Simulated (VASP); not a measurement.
# RbNbTe3 (perovskite type (invented)) (Pm-3m) in VASP: a series of runs

Runs on RbNbTe3 (perovskite type (invented)). Level: LDA. Tasks: single point, relaxation of cell and atoms.

All numbers are computed with VASP 6.6.1; they aren't measurements. Logs are shortened: lines on timing, memory, paths and dates and some standing lists are left out, and cuts for length are marked.

## (1) The cell of the first run

Symmetry: Pm-3m, No. 221, cubic system. The conventional cell has a = 5.422 Å, b = 5.422 Å, c = 5.422 Å, α = 90.00°, β = 90.00°, γ = 90.00°. Within 5.0 Å of Rb (site symmetry m-3m) lie 12 Te at 3.83 Å and 8 Nb at 4.70 Å. Nb (site symmetry m-3m) has 6 Te at 2.71 Å within 3.6 Å. Within 3.6 Å of Te (site symmetry 4/mmm) lie 2 Nb at 2.71 Å.

## (2) Single point, LDA

INCAR

```
PREC     = Accurate       # precision mode
ENCUT    = 520            # plane-wave cutoff, eV
EDIFF    = 1E-7           # SCF threshold, eV
ISMEAR   = 0              # smearing method
SIGMA    = 0.1            # smearing width, eV
LREAL    = False          # projectors in reciprocal space
LASPH    = True           # aspherical terms in the spheres
NELM     = 60             # most SCF steps
ALGO     = Normal         # electronic algorithm
ISIF     = 2              # what is computed and relaxed
LWAVE    = False          # write WAVECAR
LCHARG   = True           # write CHGCAR
LELF     = True           # ELF
LVHAR    = True         
NBANDS   = 28             # bands
```

KPOINTS

```
Automatic mesh
0
Gamma
  6 6 6
```

POSCAR

```
RbNbTe3
1.0
    5.4221250000      0.0000000000      0.0000000000
    0.0000000000      5.4221250000      0.0000000000
    0.0000000000      0.0000000000      5.4221250000
Rb Nb Te
1 1 3
Direct
    0.0000000000      0.0000000000      0.0000000000
    0.5000000000      0.5000000000      0.5000000000
    0.5000000000      0.5000000000      0.0000000000
    0.5000000000      0.0000000000      0.5000000000
    0.0000000000      0.5000000000      0.5000000000
```

Potentials or basis: VASP PAW LDA potentials, release 64 (Rb_sv, Nb_sv, Te).

Run with:

```console
> cat potpaw_LDA.64/Rb_sv/POTCAR potpaw_LDA.64/Nb_sv/POTCAR potpaw_LDA.64/Te/POTCAR > POTCAR
> mpirun -np 1 vasp_std > vasp.out
```

OUTCAR:

```text
PREC = Accurate
   ENCUT = 520
   EDIFF = 1E-7
   ISMEAR = 0
   LREAL = False
   LASPH = True
   NELM = 60
   ISIF = 2

 ion  position               nearest neighbor table
   1  0.000  0.000  0.000-   3 3.83   4 3.83   5 3.83   4 3.83   5 3.83   3 3.83   5 3.83   5 3.83
                             3 3.83   4 3.83   4 3.83   3 3.83
   2  0.500  0.500  0.500-   3 2.71   4 2.71   5 2.71   3 2.71   4 2.71   5 2.71
   3  0.500  0.500  0.000-   2 2.71   2 2.71   1 3.83   1 3.83   1 3.83   1 3.83
   4  0.500  0.000  0.500-   2 2.71   2 2.71   1 3.83   1 3.83   1 3.83   1 3.83
   5  0.000  0.500  0.500-   2 2.71   2 2.71   1 3.83   1 3.83   1 3.83   1 3.83

  LATTYP: Found a simple cubic cell.
 ALAT       =     5.4221250000

  Lattice vectors:

 A1 = (   5.4221250000,   0.0000000000,   0.0000000000)
 A2 = (   0.0000000000,   5.4221250000,   0.0000000000)
 A3 = (   0.0000000000,   0.0000000000,   5.4221250000)

Analysis of symmetry for initial positions (statically):
=====================================================================
 Subroutine PRICEL returns:
 Original cell was already a primitive cell.

 Routine SETGRP: Setting up the symmetry group for a
 simple cubic supercell.

 Subroutine GETGRP returns: Found 48 space group operations
 (whereof 48 operations were pure point group operations)
 out of a pool of 48 trial point group operations.

The static configuration has the point symmetry O_h .

Analysis of symmetry for dynamics (positions and initial velocities):
=====================================================================
 Subroutine PRICEL returns:
 Original cell was already a primitive cell.

 Routine SETGRP: Setting up the symmetry group for a
 simple cubic supercell.

 Subroutine GETGRP returns: Found 48 space group operations
 (whereof 48 operations were pure point group operations)
 out of a pool of 48 trial point group operations.

The dynamic configuration has the point symmetry O_h .

 Subroutine INISYM returns: Found 48 space group operations
 (whereof 48 operations are pure point group operations),
 and found     1 'primitive' translations

----------------------------------------------------------------------------------------

                                     Primitive cell

  volume of cell :     159.4074

  direct lattice vectors                    reciprocal lattice vectors
     5.422125000  0.000000000  0.000000000     0.184429536  0.000000000  0.000000000
     0.000000000  5.422125000  0.000000000     0.000000000  0.184429536  0.000000000
     0.000000000  0.000000000  5.422125000     0.000000000  0.000000000  0.184429536

  length of vectors
     5.422125000  5.422125000  5.422125000     0.184429536  0.184429536  0.184429536

  position of ions in fractional coordinates (direct lattice)
     0.000000000  0.000000000  0.000000000
     0.500000000  0.500000000  0.500000000
     0.500000000  0.500000000  0.000000000
     0.500000000  0.000000000  0.500000000
     0.000000000  0.500000000  0.500000000

  ion indices of the primitive-cell ions
   primitive index   ion index
                 1           1
                 2           2
                 3           3
                 4           4
                 5           5

----------------------------------------------------------------------------------------

 KPOINTS: Automatic mesh

Automatic generation of k-mesh.
 Grid dimensions read from file:
 generate k-points for:    6    6    6

 Generating k-lattice:

  Cartesian coordinates                     Fractional coordinates (reciprocal lattice)
     0.030738256  0.000000000  0.000000000     0.166666667  0.000000000  0.000000000
     0.000000000  0.030738256  0.000000000     0.000000000  0.166666667  0.000000000
     0.000000000  0.000000000  0.030738256     0.000000000  0.000000000  0.166666667

  Length of vectors
     0.030738256  0.030738256  0.030738256

  Shift w.r.t. Gamma in fractional coordinates (k-lattice)
     0.000000000  0.000000000  0.000000000

 Subroutine IBZKPT returns following result:
 ===========================================

 Found     20 irreducible k-points:

 Following reciprocal coordinates:
            Coordinates               Weight
  0.000000  0.000000  0.000000      1.000000
  0.166667  0.000000  0.000000      6.000000
  0.333333  0.000000  0.000000      6.000000
  0.500000  0.000000  0.000000      3.000000
  0.166667  0.166667  0.000000     12.000000
  0.333333  0.166667  0.000000     24.000000
[... 12 lines left out ...]
  0.500000  0.500000  0.333333      6.000000
  0.500000  0.500000  0.500000      1.000000
   k-points           NKPTS =     20   k-points in BZ     NKDIM =     20   number of bands    NBANDS=     28
   number of dos      NEDOS =    301   number of ions     NIONS =      5
   total plane-waves  NPLWV =  64000
   dimension x,y,z NGX =    40 NGY =   40 NGZ =   40
   dimension x,y,z NGXF=    80 NGYF=   80 NGZF=   80
   ions per type =               1   1   3
   NGX,Y,Z   is equivalent  to a cutoff of  12.26, 12.26, 12.26 a.u.
   NGXF,Y,Z  is equivalent  to a cutoff of  24.53, 24.53, 24.53 a.u.
 SYSTEM =  unknown system
   PREC   = accura    normal or accurate (medium, high low for compatibility)
   ISTART =      0    job   : 0-new  1-cont  2-samecut
   ICHARG =      2    charge: 1-file 2-atom 10-const
   ISPIN  =      1    spin polarized calculation?
   LNONCOLLINEAR =      F non collinear calculations
   LSORBIT =      F    spin-orbit coupling
   LASPH  =      T    aspherical Exc in radial PAW
   ENCUT  =  520.0 eV  38.22 Ry    6.18 a.u.  10.08 10.08 10.08*2*pi/ulx,y,z
   NELM   =     60;   NELMIN=  2; NELMDL= -5     # of ELM steps
   EDIFF  = 0.1E-06   stopping-criterion for ELM
   LREAL  =      F    real-space projection
   EDIFFG = 0.1E-05   stopping-criterion for IOM
   NSW    =      0    number of steps for IOM
   IBRION =     -1    ionic relax: 0-MD 1-quasi-New 2-CG
   NFREE  =      0    steps in history (QN), initial steepest desc. (CG)
   ISIF   =      2    stress and relaxation
   ISYM   =      2    0-nonsym 1-usesym 2-fastsym
   POTIM  = 0.5000    time-step for ionic-motion
   TEBEG  =    0.0;   TEEND  =   0.0 temperature during run
   PSTRESS=    0.0 pullay stress
   NELECT =      40.0000    total number of electrons
   NUPDOWN=      -1.0000    fix difference up-down
   EMIN   =  10.00;   EMAX   =-10.00  energy-range for DOS
   EFERMI =   0.00;   METHOD = LEGACY
   ISMEAR =     0;   SIGMA  =   0.10  broadening in eV -4-tet -1-fermi 0-gaus
   EFERMI_NEDOS =   21; number of points for ismear=-14 and -15
   IALGO  =     38    algorithm
   IMIX   =      4    mixing-type and parameters
     AMIX     =   0.40;   BMIX     =  1.00
     AMIX_MAG =   1.60;   BMIX_MAG =  1.00
  volume/ion in A,a.u.               =      31.88       215.15
  Fermi-wavevector in a.u.,A,eV,Ry     =   1.032584  1.951300 14.506930  1.066229
  Thomas-Fermi vector in A             =   2.166789
   LORBIT       =      0    0 simple, 1 ext, 2 COOP (PROOUT), +10 PAW based schemes
   GGA     = CA    functional components
   LHFCALC =     F    Hartree Fock is set to
   AEXX    =    0.0000 exact exchange contribution
   IVDW    =     0    specifies the selected vdW correction
   LEPSILON=     F    determine dielectric tensor
   LRPA    =     F    only Hartree local field effects (RPA)
 non-spin polarized calculation
 Gauss-broadening in eV      SIGMA  =   0.10
  energy-cutoff  :      520.00
  volume of cell :      159.41
 maximum number of plane-waves:      4337
   NGX = 21   NGY = 21   NGZ = 21

 number of electron      40.0000001 magnetization

 Free energy of the ion-electron system (eV)
  ---------------------------------------------------
  ext. energy  EPLUGINS =         0.00000000
  ---------------------------------------------------
  free energy    TOTEN  =       -25.72932011 eV

  energy without entropy =      -25.69890457  energy(sigma->0) =      -25.71411234

 E-fermi :   5.1065     XC(G=0):  -9.3899

 val. band max:        5.0952512886   @ k =   0.1667   0.1667   0.0000
 cond. band min:       5.1360325989   @ k =   0.1667   0.1667   0.0000
 fundamental gap:      0.0407813103
 Fermi energy:         5.1064586038

 k-point     1 :       0.0000    0.0000    0.0000
  band No.  band energies     occupation
      1     -50.5385      2.00000
      2     -26.7993      2.00000
      3     -26.7993      2.00000
      4     -26.7993      2.00000
      5     -21.7545      2.00000
      6      -7.0333      2.00000
[... 20 lines left out ...]
     27       8.4870      0.00000
     28       8.4870      0.00000

 k-point     2 :       0.1667    0.0000    0.0000
  band No.  band energies     occupation
      1     -50.5386      2.00000
      2     -26.7992      2.00000
      3     -26.7992      2.00000
      4     -26.7985      2.00000
      5     -21.7543      2.00000
      6      -6.9858      2.00000
[... 20 lines left out ...]
     27       8.7637      0.00000
     28       8.9798      0.00000

 k-point     3 :       0.3333    0.0000    0.0000
  band No.  band energies     occupation
      1     -50.5387      2.00000
      2     -26.7990      2.00000
      3     -26.7990      2.00000
      4     -26.7970      2.00000
      5     -21.7539      2.00000
      6      -6.9104      2.00000
[... 20 lines left out ...]
     27       9.3153      0.00000
     28       9.8515      0.00000

 k-point     4 :       0.5000    0.0000    0.0000
  band No.  band energies     occupation
      1     -50.5388      2.00000
      2     -26.7989      2.00000
      3     -26.7989      2.00000
      4     -26.7963      2.00000
      5     -21.7537      2.00000
      6      -6.8857      2.00000
[... 454 lines left out ...]
     27      10.2791      0.00000
     28      10.4781      0.00000

 k-point    19 :       0.5000    0.5000    0.3333
  band No.  band energies     occupation
      1     -50.5394      2.00000
      2     -26.7962      2.00000
      3     -26.7955      2.00000
      4     -26.7955      2.00000
      5     -21.7524      2.00000
      6      -6.1048      2.00000
[... 20 lines left out ...]
     27      10.0861      0.00000
     28      10.3196      0.00000

 k-point    20 :       0.5000    0.5000    0.5000
  band No.  band energies     occupation
      1     -50.5395      2.00000
      2     -26.7954      2.00000
      3     -26.7954      2.00000
      4     -26.7954      2.00000
      5     -21.7522      2.00000
      6      -6.0096      2.00000
[... 20 lines left out ...]
     27       9.5752      0.00000
     28      11.3158      0.00000

------------------------ aborting loop because EDIFF is reached ----------------------------------------

  FORCE on cell =-STRESS in cart. coord.  units (eV):
  Direction    XX          YY          ZZ          XY          YZ          ZX
  --------------------------------------------------------------------------------------
  -------------------------------------------------------------------------------------
  Total       -0.0026814     -0.0026814     -0.0026814     -0.0000000     -0.0000000      0.0000000
  in kB       -0.0269501     -0.0269501     -0.0269501     -0.0000000     -0.0000000      0.0000000
  external PRESSURE =      -0.0269501 kB  Pullay stress =       0.0000000 kB

 VOLUME and BASIS-vectors are now :
 -----------------------------------------------------------------------------
  energy-cutoff  :      520.00
  volume of cell :      159.41
      direct lattice vectors                 reciprocal lattice vectors
     5.422125000  0.000000000  0.000000000     0.184429536  0.000000000  0.000000000
     0.000000000  5.422125000  0.000000000     0.000000000  0.184429536  0.000000000
     0.000000000  0.000000000  5.422125000     0.000000000  0.000000000  0.184429536

 POSITION                                       TOTAL-FORCE (eV/Angst)
 -----------------------------------------------------------------------------------
      0.00000      0.00000      0.00000         0.000000      0.000000      0.000000
      2.71106      2.71106      2.71106         0.000000      0.000000      0.000000
      2.71106      2.71106      0.00000         0.000000      0.000000      0.000000
      2.71106      0.00000      2.71106         0.000000      0.000000      0.000000
      0.00000      2.71106      2.71106         0.000000      0.000000      0.000000
 -----------------------------------------------------------------------------------
    total drift:                                0.000000      0.000000     -0.000000

  FREE ENERGIE OF THE ION-ELECTRON SYSTEM (eV)
  ---------------------------------------------------
  free  energy   TOTEN  =       -25.7293201065 eV

  energy  without entropy=      -25.6989045666  energy(sigma->0) =      -25.71411234
```

It took 53 s on 1 thread of AMD EPYC 9R45 (Zen 5), shared host; peak memory 0.22 GiB.

What came out:

```
Free energy            : -25.7293 eV
Pressure               : 0.0 GPa
Band gap on the k mesh : zero (bands 20 and 21 overlap by 1.07 eV)
```

Levels at points of the mesh, in eV from the Fermi level:
```
           k point  band 17  band 18  band 19  band 20  band 21  band 22  band 23  band 24
(0.00, 0.00, 0.00)    -1.12    -1.08    -1.08    -1.08    -0.09    -0.09    -0.09     0.65
(0.50, 0.00, 0.00)    -2.45    -1.81    -1.03    -0.54    -0.54     0.73     1.21     1.21
(0.50, 0.50, 0.00)    -2.53    -1.84    -1.84     0.40     0.85     1.12     1.12     1.23
(0.50, 0.50, 0.50)    -4.04     0.49     0.49     0.49     1.07     1.07     1.07     2.46
```

Caveat: spin-orbit coupling is left out, which moves the levels of the heavy elements.

## (3) Relaxation of cell and atoms, LDA

This run uses another cell than the first one, of 37.04 Å³/atom.

INCAR

```
  PREC = Accurate
  ENCUT = 600
  EDIFF = 1E-6
  ISMEAR = 0
  SIGMA = 0.1
  LREAL = F
  LASPH = T
  NELM = 80
  ALGO = Normal
  ISIF = 3
  LWAVE = F
  LCHARG = F
  IBRION = 2
  NSW = 100
  EDIFFG = -0.005
```

KPOINTS is that of step 2.

POSCAR: that of step 2 with these lines changed.

```diff
@@ -2,5 +2,5 @@
 1.0
-    5.4221250000      0.0000000000      0.0000000000
-    0.0000000000      5.4221250000      0.0000000000
-    0.0000000000      0.0000000000      5.4221250000
+    5.7000000000      0.0000000000      0.0000000000
+    0.0000000000      5.7000000000      0.0000000000
+    0.0000000000      0.0000000000      5.7000000000
 Rb Nb Te
```

Potentials or basis: VASP PAW LDA potentials, release 64 (Rb_sv, Nb_sv, Te).

Run with:

```console
> cat potpaw_LDA.64/Rb_sv/POTCAR potpaw_LDA.64/Nb_sv/POTCAR potpaw_LDA.64/Te/POTCAR > POTCAR
> mpirun -np 1 vasp_std > vasp.out
```

Run time: 4.2 min. Hardware: 1 thread of AMD EPYC 9R45 (Zen 5), shared host; peak memory 0.32 GiB.

Results (log left out):

```yaml
Free_energy: -25.7309 eV
Relaxed_volume: 31.88 Å³/atom
Relaxed_cell: a = 5.422 Å, b = 5.422 Å, c = 5.422 Å, α = 90.00°, β = 90.00°, γ = 90.00°
Space_group_after_relaxing_to_0.1_Å: Pm-3m (No. 221)
Energy_gained_by_relaxing: 108.4 meV/atom
Ionic_steps: 3
Pressure_after_relaxing: 0.0 GPa
Band_gap_on_the_k_mesh: zero (bands 20 and 21 overlap by 1.07 eV)
```

Step by step:
```csv
step,energy change (eV),largest force (eV/Å),pressure (GPa),volume (Å³)
1,0.0000,0.0000,-5.87,185.19
2,-0.4604,0.0000,3.31,151.13
3,-0.5422,0.0000,-0.01,159.42
```

Final structure:
```xyz
5
Lattice="5.4223 0.0000 0.0000 0.0000 5.4223 0.0000 0.0000 0.0000 5.4223" Properties=species:S:1:pos:R:3 pbc="T T T"
Rb    0.0000    0.0000    0.0000
Nb    2.7112    2.7112    2.7112
Te    2.7112    2.7112    0.0000
Te    2.7112    0.0000    2.7112
Te    0.0000    2.7112    2.7112
```

Levels at points of the mesh, in eV from the Fermi level:
| k point | band 16 | band 17 | band 18 | band 19 | band 20 | band 21 | band 22 | band 23 | band 24 |
| --- | --- | --- | --- | --- | --- | --- | --- | --- | --- |
| (0.00, 0.00, 0.00) | -1.12 | -1.12 | -1.08 | -1.08 | -1.08 | -0.09 | -0.09 | -0.09 | 0.65 |
| (0.50, 0.00, 0.00) | -2.90 | -2.45 | -1.81 | -1.03 | -0.54 | -0.54 | 0.73 | 1.21 | 1.21 |
| (0.50, 0.50, 0.00) | -3.00 | -2.53 | -1.84 | -1.84 | 0.40 | 0.85 | 1.12 | 1.12 | 1.23 |
| (0.50, 0.50, 0.50) | -4.04 | -4.04 | 0.49 | 0.49 | 0.49 | 1.07 | 1.07 | 1.07 | 2.46 |

Caveat: spin-orbit coupling is left out, which moves the levels of the heavy elements.
